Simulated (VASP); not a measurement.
# SrMgCdMoO6 (F-43m) in VASP: single point with PBE

Aim: the single point of SrMgCdMoO6 with PBE.

Everything below comes from runs of VASP 6.6.1. Logs are shortened: lines on timing, memory, paths and dates and some standing lists are left out, and cuts for length are marked.

### Step 1. The cell of the first run

Symmetry: F-43m, No. 216, cubic system. Conventional cell: a = 7.903 Å, b = 7.903 Å, c = 7.903 Å, α = 90.00°, β = 90.00°, γ = 90.00°. Cd (site symmetry -43m) has 12 O at 2.79 Å and 4 Mg at 3.42 Å and 4 Mo at 3.42 Å within 3.7 Å. Sr (site symmetry -43m) has 12 O at 2.79 Å and 4 Mg at 3.42 Å and 4 Mo at 3.42 Å within 3.7 Å. Within 2.7 Å of Mg (site symmetry -43m) lie 6 O at 2.03 Å. Mo (site symmetry -43m) has 6 O at 1.92 Å within 2.5 Å. O (site symmetry 2mm) has 1 Mo at 1.92 Å and 1 Mg at 2.03 Å within 2.5 Å.

### Step 2. Single point, PBE

Input file INCAR:

```
ALGO = Normal ; EDIFF = 1E-6
ENCUT = 520 ; GGA = PE
ISIF = 2 ; ISMEAR = 0
LASPH = T ; LCHARG = F
LREAL = F ; LWAVE = F
NBANDS = 48 ; NELM = 100
PREC = Accurate ; SIGMA = 0.01
```

Input file KPOINTS:

```
k-points
0
Gamma
  6 6 6
```

Input file POSCAR:

```
SrMgCdMoO6
1.0
    0.0000000000      3.9513659529      3.9513659529
    3.9513659529      0.0000000000      3.9513659529
    3.9513659529      3.9513659529      0.0000000000
Cd Sr Mg Mo O
1 1 1 1 6
Direct
    0.2500000000      0.2500000000      0.2500000000
    0.7500000000      0.7500000000      0.7500000000
    0.5000000000      0.5000000000      0.5000000000
    0.0000000000      0.0000000000      0.0000000000
    0.7573009773      0.2426990227      0.2426990227
    0.2426990227      0.7573009773      0.7573009773
    0.2426990227      0.7573009773      0.2426990227
    0.7573009773      0.2426990227      0.7573009773
    0.2426990227      0.2426990227      0.7573009773
    0.7573009773      0.7573009773      0.2426990227
```

Potentials or basis: VASP PAW PBE potentials, release 64 (Cd, Sr_sv, Mg, Mo_sv, O).

On the command line:

```bash
> cat potpaw_PBE.64/Cd/POTCAR potpaw_PBE.64/Sr_sv/POTCAR potpaw_PBE.64/Mg/POTCAR potpaw_PBE.64/Mo_sv/POTCAR potpaw_PBE.64/O/POTCAR > POTCAR
> mpirun -np 1 vasp_std > vasp.out
```

OUTCAR:

```text
EDIFF = 1E-6
   ENCUT = 520
   GGA = PE
   ISIF = 2
   ISMEAR = 0
   LASPH = T
   LREAL = F
   NELM = 100
   PREC = Accurate

 ion  position               nearest neighbor table
   1  0.250  0.250  0.250-  10 2.79  10 2.79   5 2.79   7 2.79   9 2.79   8 2.79   6 2.79   8 2.79
                             9 2.79   5 2.79   6 2.79   7 2.79   3 3.42   4 3.42   4 3.42   4 3.42
   2  0.750  0.750  0.750-   6 2.79   8 2.79  10 2.79   9 2.79   9 2.79  10 2.79   5 2.79   8 2.79
                             5 2.79   6 2.79   7 2.79   7 2.79   4 3.42   3 3.42   3 3.42   4 3.42
   3  0.500  0.500  0.500-   5 2.03   6 2.03   7 2.03   8 2.03   9 2.03  10 2.03   1 3.42   1 3.42
                             1 3.42   2 3.42   1 3.42   2 3.42   2 3.42   2 3.42
   4  0.000  0.000  0.000-   5 1.92   6 1.92   7 1.92   8 1.92   9 1.92  10 1.92   2 3.42   2 3.42
                             1 3.42   2 3.42   2 3.42   1 3.42   1 3.42   1 3.42
   5  0.757  0.243  0.243-   4 1.92   3 2.03   1 2.79   2 2.79   2 2.79   1 2.79
   6  0.243  0.757  0.757-   4 1.92   3 2.03   2 2.79   2 2.79   1 2.79   1 2.79
   7  0.243  0.757  0.243-   4 1.92   3 2.03   1 2.79   2 2.79   2 2.79   1 2.79
   8  0.757  0.243  0.757-   4 1.92   3 2.03   2 2.79   2 2.79   1 2.79   1 2.79
   9  0.243  0.243  0.757-   4 1.92   3 2.03   1 2.79   2 2.79   2 2.79   1 2.79
  10  0.757  0.757  0.243-   4 1.92   3 2.03   2 2.79   1 2.79   1 2.79   2 2.79

  LATTYP: Found a face centered cubic cell.
 ALAT       =     7.9027319058

  Lattice vectors:

 A1 = (   0.0000000000,   3.9513659529,   3.9513659529)
 A2 = (   3.9513659529,   0.0000000000,   3.9513659529)
 A3 = (   3.9513659529,   3.9513659529,   0.0000000000)

Analysis of symmetry for initial positions (statically):
=====================================================================
 Subroutine PRICEL returns:
 Original cell was already a primitive cell.

 Routine SETGRP: Setting up the symmetry group for a
 face centered cubic supercell.

 Subroutine GETGRP returns: Found 24 space group operations
 (whereof 24 operations were pure point group operations)
 out of a pool of 48 trial point group operations.

The static configuration has the point symmetry T_d .

Analysis of symmetry for dynamics (positions and initial velocities):
=====================================================================
 Subroutine PRICEL returns:
 Original cell was already a primitive cell.

 Routine SETGRP: Setting up the symmetry group for a
 face centered cubic supercell.

 Subroutine GETGRP returns: Found 24 space group operations
 (whereof 24 operations were pure point group operations)
 out of a pool of 48 trial point group operations.
[... 120 lines left out ...]
   NUPDOWN=      -1.0000    fix difference up-down
   EMIN   =  10.00;   EMAX   =-10.00  energy-range for DOS
   EFERMI =   0.00;   METHOD = LEGACY
   ISMEAR =     0;   SIGMA  =   0.01  broadening in eV -4-tet -1-fermi 0-gaus
   EFERMI_NEDOS =   21; number of points for ismear=-14 and -15
   IALGO  =     38    algorithm
   IMIX   =      4    mixing-type and parameters
     AMIX     =   0.40;   BMIX     =  1.00
     AMIX_MAG =   1.60;   BMIX_MAG =  1.00
  volume/ion in A,a.u.               =      12.34        83.27
  Fermi-wavevector in a.u.,A,eV,Ry     =   1.380580  2.608917 25.932709  1.906000
  Thomas-Fermi vector in A             =   2.505444
   LORBIT       =      0    0 simple, 1 ext, 2 COOP (PROOUT), +10 PAW based schemes
   GGA     = PE    functional components
   LHFCALC =     F    Hartree Fock is set to
   AEXX    =    0.0000 exact exchange contribution
   IVDW    =     0    specifies the selected vdW correction
   LEPSILON=     F    determine dielectric tensor
   LRPA    =     F    only Hartree local field effects (RPA)
 non-spin polarized calculation
 Gauss-broadening in eV      SIGMA  =   0.01
  energy-cutoff  :      520.00
  volume of cell :      123.39
 maximum number of plane-waves:      3347
 NGX is ok and might be reduce to    42
   NGX = 21   NGY = 21   NGZ = 21

 number of electron      73.9999974 magnetization

 Free energy of the ion-electron system (eV)
  ---------------------------------------------------
  ext. energy  EPLUGINS =         0.00000000
  ---------------------------------------------------
  free energy    TOTEN  =       -65.59952836 eV

  energy without entropy =      -65.59952836  energy(sigma->0) =      -65.59952836

 E-fermi :   3.2526     XC(G=0): -11.0023

 val. band max:        3.1603677512   @ k =   0.5000   0.5000   0.0000
 cond. band min:       3.4452199710   @ k =   0.0000   0.0000   0.0000
 fundamental gap:      0.2848522198
 Fermi energy:         3.2525790098

 k-point     1 :       0.0000    0.0000    0.0000
  band No.  band energies     occupation
      1     -58.7180      2.00000
      2     -32.8457      2.00000
      3     -32.8457      2.00000
      4     -32.8457      2.00000
      5     -29.7493      2.00000
      6     -14.3681      2.00000
[... 805 lines left out ...]
     47      11.3333      0.00000
     48      11.3485      0.00000

------------------------ aborting loop because EDIFF is reached ----------------------------------------

  FORCE on cell =-STRESS in cart. coord.  units (eV):
  Direction    XX          YY          ZZ          XY          YZ          ZX
  --------------------------------------------------------------------------------------
  -------------------------------------------------------------------------------------
  Total        0.2510147      0.2510147      0.2510147      0.0000000      0.0000000     -0.0000000
  in kB        3.2594021      3.2594021      3.2594021      0.0000000      0.0000000     -0.0000000
  external PRESSURE =       3.2594021 kB  Pullay stress =       0.0000000 kB

 VOLUME and BASIS-vectors are now :
 -----------------------------------------------------------------------------
  energy-cutoff  :      520.00
  volume of cell :      123.39
      direct lattice vectors                 reciprocal lattice vectors
     0.000000000  3.951365953  3.951365953    -0.126538520  0.126538520  0.126538520
     3.951365953  0.000000000  3.951365953     0.126538520 -0.126538520  0.126538520
     3.951365953  3.951365953  0.000000000     0.126538520  0.126538520 -0.126538520

 POSITION                                       TOTAL-FORCE (eV/Angst)
 -----------------------------------------------------------------------------------
      1.97568      1.97568      1.97568        -0.000000      0.000000      0.000000
      5.92705      5.92705      5.92705        -0.000000      0.000000      0.000000
      3.95137      3.95137      3.95137        -0.000000      0.000000      0.000000
      0.00000      0.00000      0.00000        -0.000000      0.000000      0.000000
      1.91799      3.95137      3.95137         0.069816      0.000000      0.000000
      5.98475      3.95137      3.95137        -0.069816      0.000000      0.000000
      3.95137      1.91799      3.95137         0.000000      0.069816      0.000000
      3.95137      5.98475      3.95137         0.000000     -0.069816      0.000000
      3.95137      3.95137      1.91799         0.000000      0.000000      0.069816
      3.95137      3.95137      5.98475         0.000000      0.000000     -0.069816
 -----------------------------------------------------------------------------------
    total drift:                               -0.000000     -0.000000     -0.000000

  FREE ENERGIE OF THE ION-ELECTRON SYSTEM (eV)
  ---------------------------------------------------
  free  energy   TOTEN  =       -65.5995283574 eV

  energy  without entropy=      -65.5995283574  energy(sigma->0) =      -65.59952836
```

stdout:

```text
POSCAR found type information on POSCAR CdSrMgMoO
 POSCAR found :  5 types and      10 ions
 scaLAPACK will be used
 LDA part: xc-table for (Slater+PW92), standard interpolation
 POSCAR, INCAR and KPOINTS ok, starting setup
 FFT: planning ... GRIDC
 FFT: planning ... GRID_SOFT
 FFT: planning ... GRID
 WAVECAR not read
 entering main loop
```

Run time: 1.7 min. Hardware: 1 thread of Intel Xeon Platinum 8259CL at 2.50GHz (Skylake/Cascade Lake), shared host; peak memory 0.32 GiB.

Results:

* Free energy: -65.5995 eV
* Pressure: 0.3 GPa
* Largest force: 0.070 eV/Å
* Band gap on the k mesh: 0.28 eV

Forces in eV/Å, atoms in the order of the input:
```
Cd   0.000  0.000  0.000
Sr   0.000  0.000  0.000
Mg   0.000  0.000  0.000
Mo   0.000  0.000  0.000
O    0.070  0.000  0.000
O   -0.070  0.000  0.000
O    0.000  0.070  0.000
O    0.000 -0.070  0.000
O    0.000  0.000  0.070
O    0.000  0.000 -0.070
```

Levels at points of the mesh, in eV from the valence-band top:
| k point | band 35 | band 36 | band 37 | band 38 | band 39 | band 40 |
| --- | --- | --- | --- | --- | --- | --- |
| (0.00, 0.00, 0.00) | 0.00 | 0.00 | 0.00 | 0.28 | 2.13 | 2.13 |
| (0.50, 0.00, 0.00) | -0.56 | -0.56 | -0.44 | 1.66 | 2.67 | 2.67 |
| (0.50, 0.50, 0.00) | -0.73 | -0.73 | 0.00 | 1.76 | 3.19 | 3.19 |

Caveat: semilocal functionals underestimate gaps, and a narrow one can read as zero.
